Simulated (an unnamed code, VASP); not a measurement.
# Cross-check of CsLi2IBr2 between VASP and the unnamed code, part 2 of 2

Wanted: the spread between two codes on one cell, functional and k mesh. The cell is invented: As first built, before any earlier steps moved the atoms or strained the cell (in the runner's words): I for half of the Br in the CsLi2Br3 structure of space group Immm. It may not be a known or stable phase. The cell is taken from a series of runs on this material, whose earlier steps may have relaxed, scaled, displaced or heated it; both programs get it as it stands.

VASP 6.6.1 and the unnamed code.

So far: Set-up; the unnamed code: relaxation of cell and atoms, LDA.

## Step 3: VASP: relaxation of cell and atoms, LDA

Level of this step: LDA; plane waves and PAW (Cs_sv, Li_sv, Br, I); invented cell (VASP).

The same cell, functional (in two slightly different forms), mesh and smearing now go to VASP, with its own data sets.

Lines of VASP's logs that name or quote its potential files are left out.

INCAR reads:

```
SYSTEM = CsLi2IBr2
PREC = Accurate
ENCUT = 750
EDIFF = 1E-07
NELM = 120
ISMEAR = 0
SIGMA = 0.03
LREAL = .FALSE.
ALGO = Normal
GGA = CA
NBANDS = 24
LORBIT = 11
LWAVE = .FALSE.
LCHARG = .FALSE.
ISIF = 3
IBRION = 2
NSW = 80
EDIFFG = -0.005
LASPH = .TRUE.
GGA_COMPAT = .FALSE.
NELMIN = 4
EFERMI = MIDGAP
KPAR = 2
```

POSCAR reads:

```
CsLi2IBr2
1.0
   -2.3599640000      2.8561850000      6.6930150000
    2.3599640000     -2.8561850000      6.6930150000
    2.3599640000      2.8561850000     -6.6930150000
Cs Li Br I
1 2 2 1
Direct
    0.0000000000      0.5000000000      0.5000000000
    0.3086550680      0.8086550680      0.5000000000
    0.6913449320      0.1913449320      0.5000000000
    0.7790900663      0.7790900663      0.0000000000
    0.2209099337      0.2209099337      0.0000000000
    0.5000000000      0.0000000000      0.5000000000
```

KPOINTS reads:

```
Automatic mesh
0
Gamma
6 6 6
0 0 0
```

PAW data sets: Cs_sv, Li_sv, Br and I (LDA family, release 64).

Started as:

```sh
mpirun -np 2 vasp_std
```

Numbers of over 12 decimals in the logs are rounded to 6 here.

The program printed:

```text
[banner, memory and clock lines left out]
running    2 mpi-ranks, on    1 nodes
 distrk:  each k-point on    1 cores,    2 groups
 distr:  one band on    1 cores,    1 groups

 POSCAR found type information on POSCAR CsLiBrI
 POSCAR found :  4 types and       6 ions
 LDA part: xc-table for (Slater(with rela. corr.)+CA(PZ))
 , standard interpolation
 POSCAR, INCAR and KPOINTS ok, starting setup
 FFT: planning ... GRIDC
 FFT: planning ... GRID_SOFT
 FFT: planning ... GRID
 WAVECAR not read
 entering main loop
       N       E                     dE             d eps       ncg     rms          rms(c)
DAV:   1     0.294254944546E+03    0.29425E+03   -0.17871E+04  2208   0.173E+03
DAV:   2     0.127951659566E+02   -0.28146E+03   -0.27262E+03  2984   0.301E+02
DAV:   3    -0.168411607066E+02   -0.29636E+02   -0.29548E+02  3048   0.919E+01
DAV:   4    -0.207427861174E+02   -0.39016E+01   -0.38930E+01  4248   0.225E+01
DAV:   5    -0.209046260290E+02   -0.16184E+00   -0.16184E+00  2904   0.489E+00    0.331E+00
DAV:   6    -0.206514917408E+02    0.25313E+00   -0.40246E-01  3192   0.276E+00    0.219E+00
DAV:   7    -0.205791206444E+02    0.72371E-01   -0.28460E-01  2984   0.212E+00    0.804E-01
DAV:   8    -0.205749383749E+02    0.41823E-02   -0.36251E-02  2912   0.848E-01    0.207E-01
DAV:   9    -0.205745065682E+02    0.43181E-03   -0.27180E-03  3136   0.229E-01    0.105E-01
DAV:  10    -0.205741990796E+02    0.30749E-03   -0.90342E-04  2928   0.169E-01    0.307E-02
DAV:  11    -0.205741979985E+02    0.10811E-05   -0.17317E-04  3136   0.564E-02    0.307E-02
DAV:  12    -0.205741944093E+02    0.35892E-05   -0.84514E-06  3192   0.152E-02    0.121E-02
DAV:  13    -0.205741928553E+02    0.15540E-05   -0.53227E-06  2912   0.113E-02    0.575E-03
DAV:  14    -0.205741928622E+02   -0.68796E-08   -0.82828E-07  3112   0.470E-03
   1 F= -.20574193E+02 E0= -.20574193E+02  d E =-.205742E+02
[... from here on, the cycles between the ionic steps are left out ...]
   2 F= -.20627625E+02 E0= -.20627625E+02  d E =-.534322E-01
   3 F= -.20658275E+02 E0= -.20658275E+02  d E =-.840826E-01
   9 F= -.20687946E+02 E0= -.20687946E+02  d E =-.124749E-02
  10 F= -.20688293E+02 E0= -.20688293E+02  d E =-.159504E-02
  11 F= -.20689036E+02 E0= -.20689036E+02  d E =-.742065E-03
  12 F= -.20689169E+02 E0= -.20689169E+02  d E =-.875148E-03
  13 F= -.20689690E+02 E0= -.20689690E+02  d E =-.521180E-03
  14 F= -.20689748E+02 E0= -.20689748E+02  d E =-.579495E-03
  15 F= -.20690076E+02 E0= -.20690076E+02  d E =-.328312E-03
  16 F= -.20690196E+02 E0= -.20690196E+02  d E =-.447955E-03
  17 F= -.20690197E+02 E0= -.20690197E+02  d E =-.449029E-03
  18 F= -.20690203E+02 E0= -.20690203E+02  d E =-.547175E-05
 trial-energy change:   -0.000005  1 .order   -0.000004   -0.000082    0.000074
 step:   2.2603(harm=  2.2028)  dis= 0.00088  next Energy=   -20.690220 (dE=-0.224E-04)
 bond charge predicted
       N       E                     dE             d eps       ncg     rms          rms(c)
DAV:   1    -0.206903453297E+02   -0.14270E-03   -0.10038E-02  2224   0.580E-01    0.619E-02
DAV:   2    -0.206902545345E+02    0.90795E-04   -0.33150E-04  2952   0.104E-01    0.299E-02
DAV:   3    -0.206902217838E+02    0.32751E-04   -0.94323E-05  2736   0.444E-02    0.134E-02
DAV:   4    -0.206902199131E+02    0.18708E-05   -0.45779E-06  3176   0.115E-02    0.647E-03
DAV:   5    -0.206902194072E+02    0.50584E-06   -0.11584E-06  3000   0.561E-03    0.206E-03
DAV:   6    -0.206902194031E+02    0.41641E-08   -0.13955E-07  2144   0.186E-03
  19 F= -.20690219E+02 E0= -.20690219E+02  d E =-.222519E-04
 curvature:  -1.57 expect dE=-0.320E-05 dE for cont linesearch -0.118E-07
 trial: gam= 0.12942 g(F)=  0.947E-06 g(S)=  0.109E-05 ort =-0.459E-06 (trialstep = 0.380E+01)
 search vector abs. value=  0.239E-05
 reached required accuracy - stopping structural energy minimisation
```

OUTCAR, selected parts (step 3):

```text
ion  position               nearest neighbor table
   1  0.000  0.500  0.500-
   2  0.309  0.809  0.500-   6 2.56   5 2.64   5 2.64
   3  0.691  0.191  0.500-   6 2.56   4 2.64   4 2.64
   4  0.779  0.779  0.000-   3 2.64   3 2.64
   5  0.221  0.221  0.000-   2 2.64   2 2.64
   6  0.500  0.000  0.500-   2 2.56   3 2.56

  LATTYP: Found a body centered orthorhombic cell.
 ALAT       =     4.7199280000
 B/A-ratio  =     1.2102663430
 C/A-ratio  =     2.8360665671

 Subroutine GETGRP returns: Found  8 space group operations
 (whereof  8 operations were pure point group operations)

The static configuration has the point symmetry D_2h.

 Found     46 irreducible k-points:

   k-points           NKPTS =     46   k-points in BZ     NKDIM =     46   number of bands    NBANDS=     24

   dimension x,y,z NGX =    70 NGY =   70 NGZ =   70
   dimension x,y,z NGXF=   140 NGYF=  140 NGZF=  140

   ENCUT  =  750.0 eV  55.12 Ry    7.42 a.u.  17.08 17.08 17.08*2*pi/ulx,y,z

   NELECT =      36.0000    total number of electrons

 k-points in reciprocal lattice and weights: Automatic mesh
   0.00000000  0.00000000  0.00000000       0.005
   0.16666667  0.00000000  0.00000000       0.019
   0.33333333 -0.00000000  0.00000000       0.019
   0.50000000 -0.00000000  0.00000000       0.009
   0.00000000  0.16666667 -0.00000000       0.019
   0.16666667  0.16666667 -0.00000000       0.037
   0.33333333  0.16666667 -0.00000000       0.037
   0.50000000  0.16666667  0.00000000       0.037
  -0.33333333  0.16666667 -0.00000000       0.037
[...]
-0.33333333 -0.33333333  0.33333333       0.009
   0.50000000  0.50000000  0.50000000       0.005

 average (electrostatic) potential at core
       1 -47.4591       2 -65.7468       3 -65.7468       4 -69.3139       5 -69.3139
       6 -93.7988

 E-fermi :   2.8015

 k-point     1 :       0.0000    0.0000    0.0000
  band No.  band energies     occupation
    ...
     14      -0.3081      2.00000
     15      -0.1787      2.00000
     16       0.3165      2.00000
     17       0.7311      2.00000
     18       0.7890      2.00000
     19       4.8140      0.00000
     20       5.6164      0.00000
     21       6.4040      0.00000
     22       6.5951      0.00000
     23       7.0173      0.00000
    ...

 k-point     2 :       0.1667    0.0000    0.0000
  band No.  band energies     occupation
    ...
     14      -0.4066      2.00000
     15      -0.0324      2.00000
     16       0.1692      2.00000
     17       0.5148      2.00000
     18       0.6543      2.00000
     19       5.1165      0.00000
     20       5.7951      0.00000
     21       6.4954      0.00000
     22       6.6102      0.00000
     23       7.1221      0.00000
    ...

 k-point     3 :       0.3333   -0.0000    0.0000
  band No.  band energies     occupation
    ...
     14      -0.6577      2.00000
     15      -0.4723      2.00000
     16       0.1119      2.00000
     17       0.2684      2.00000
     18       0.5102      2.00000
     19       5.5017      0.00000
     20       6.4248      0.00000
     21       6.5689      0.00000
     22       6.8662      0.00000
     23       7.1875      0.00000
    ...

  Total       -0.0026320     -0.0099588     -0.0054503      0.0000000      0.0000000      0.0000000
  in kB       -0.0244302     -0.0924382     -0.0505903      0.0000000      0.0000000      0.0000000
  external PRESSURE =      -0.0558195 kB  Pullay stress =       0.0000000 kB

  energy-cutoff  :      750.00
  volume of cell :      172.61
      direct lattice vectors                 reciprocal lattice vectors
    -2.245842410  2.851064670  6.739392502     0.000000000  0.175373083  0.074190663
     2.245842410 -2.851064670  6.739392502     0.222633609  0.000000000  0.074190663
     2.245842410  2.851064670 -6.739392502     0.222633609  0.175373083  0.000000000

 POSITION                                       TOTAL-FORCE (eV/Angst)
 -----------------------------------------------------------------------------------
      2.24584      0.00000      0.00000         0.000000      0.000000     -0.000000
      2.24584     -0.00000      4.02112        -0.000000     -0.000000      0.002824
      0.00000      2.85106      2.71827         0.000000     -0.000000     -0.002824
      0.00000      0.00000     10.59739         0.000000     -0.000000      0.001358
      0.00000      0.00000      2.88139        -0.000000      0.000000     -0.001358
      0.00000      2.85106      0.00000         0.000000      0.000000     -0.000000
 -----------------------------------------------------------------------------------
    total drift:                               -0.000000     -0.000000      0.000000

  FREE ENERGIE OF THE ION-ELECTRON SYSTEM (eV)
  ---------------------------------------------------
  free  energy   TOTEN  =       -20.6902194031 eV

  energy  without entropy=      -20.6902194031  energy(sigma->0) =      -20.69021940

 reached required accuracy - stopping structural energy minimisation

 total charge
# of ion       s       p       d       tot
------------------------------------------
    1        1.828   4.682   0.046   6.556
    2        2.011   0.053   0.000   2.064
    3        2.011   0.053   0.000   2.064
    4        1.603   3.291   0.005   4.898
    5        1.603   3.291   0.005   4.898
    6        1.499   2.873   0.005   4.376
--------------------------------------------------
tot         10.554  14.243   0.060  24.857

[... 3 further parts left out ...]
```

The run keeps the 8 symmetry operations of its start, so it cannot find a distortion of lower symmetry.

## Step 4: Differences

Known differences besides the potentials themselves: the two LDA forms differ slightly; VASP's second relaxation, with the basis of the relaxed cell, did not converge, so the first is compared; the data sets hold 46 valence electrons in the unnamed code (on its default PAW (the set named soft_2) files) and 36 in VASP; the cutoff is 420 eV in the unnamed code and 750 eV in VASP; VASP's log shows a relativistic correction to its local exchange, the unnamed code's none; the unnamed code adds a Pulay correction to the stress that steers its cell, VASP none. Total energies have different zeros and are not compared.

Compared:

```tsv
quantity	unnamed code	VASP	difference
volume (Å³)	172.24	172.61	-0.21 %
edge a after relaxation, in the typed setting (Å)	7.655	7.654	+0.01 %
```

## Step 5: Results

```yaml
difference_in_volume_relaxation_of_cell_and_atoms_lda: -0.21 %
```

The difference in volume is -0.21 % (relaxation of cell and atoms, LDA), within the 1.2 % picked in this series as the mark of a large difference, as far as the stopping tolerances let one tell. The data sets hold unlike numbers of valence electrons (46 in the unnamed code and 36 in VASP), so part of the differences may come from the potentials. VASP runs on this material, other cells and data sets included, that failed, so that no pair exists: relaxation of cell and atoms, LDA (timeout). How closely two codes agree says nothing of how well the functional describes the real material.

[Lines on the potential files, build, host, timing and source positions are cut from VASP's logs without a mark.]

[Logs are printed without paths, hosts, clocks, repeated set-up lines and the standing remarks that a program may print on its own settings, such as how far it seeks lower states.]

[Hosts, paths, dates, database ids (printed as entryN), source tags and the programs' standing remarks are cut or masked in the printed files.]

[VASP runs that did not converge can be left out without a line of their own.]
